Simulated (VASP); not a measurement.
OSZICAR of a VASP run on ScAs (space group Fm-3m):

OSZICAR:
```
       N       E                     dE             d eps       ncg     rms          rms(c)
DAV:   1     0.975830030577E+02    0.97583E+02   -0.58367E+03  1128   0.975E+02
DAV:   2    -0.119305892296E+02   -0.10951E+03   -0.10574E+03  1144   0.355E+02
DAV:   3    -0.174547869137E+02   -0.55242E+01   -0.52412E+01  1812   0.737E+01
DAV:   4    -0.175715926116E+02   -0.11681E+00   -0.11597E+00  1616   0.848E+00
DAV:   5    -0.175731488541E+02   -0.15562E-02   -0.15546E-02  1472   0.942E-01    0.784E+00
DAV:   6    -0.158326298186E+02    0.17405E+01   -0.46023E+00  1828   0.281E+01    0.236E+00
DAV:   7    -0.157826273984E+02    0.50002E-01   -0.33086E-01  1960   0.629E+00    0.116E+00
DAV:   8    -0.157872428506E+02   -0.46155E-02   -0.11724E-01  1752   0.459E+00    0.661E-01
DAV:   9    -0.157764892544E+02    0.10754E-01   -0.42698E-02  1788   0.275E+00    0.151E-01
DAV:  10    -0.157772497422E+02   -0.76049E-03   -0.25567E-03  1828   0.690E-01    0.173E-01
DAV:  11    -0.157765737509E+02    0.67599E-03   -0.33479E-03  1796   0.760E-01    0.134E-02
DAV:  12    -0.157765707429E+02    0.30080E-05   -0.74738E-05  1832   0.103E-01    0.108E-02
DAV:  13    -0.157765719806E+02   -0.12377E-05   -0.20254E-06  1340   0.103E-02    0.524E-03
DAV:  14    -0.157765717398E+02    0.24074E-06   -0.82885E-07  1072   0.161E-02
   1 F= -.15776572E+02 E0= -.15775295E+02  d E =-.255286E-02
```

Question: Which electronic solver shows in the log?

Answer: It is blocked Davidson (ALGO = Normal, or the opening steps of other solvers). The INCAR had ALGO = Normal.

Question: Can the final energy be trusted as converged?

Answer: The run converged. It stopped with EDIFF = 1E-6, NELM = 100 (PBE GGA, plane waves, VASP's PBE PAW potentials (set 64)). The cell is charged, with a uniform compensating background.

The structure comes from a computed database's ScAs entry (Fm-3m); how it stands against other phases isn't given here. The cell was not relaxed at this level. The run is one of a series of settings (ISMEAR = 0, NELECT = 15.5, SIGMA = 0.05 against the base run), some of them coarse on purpose.
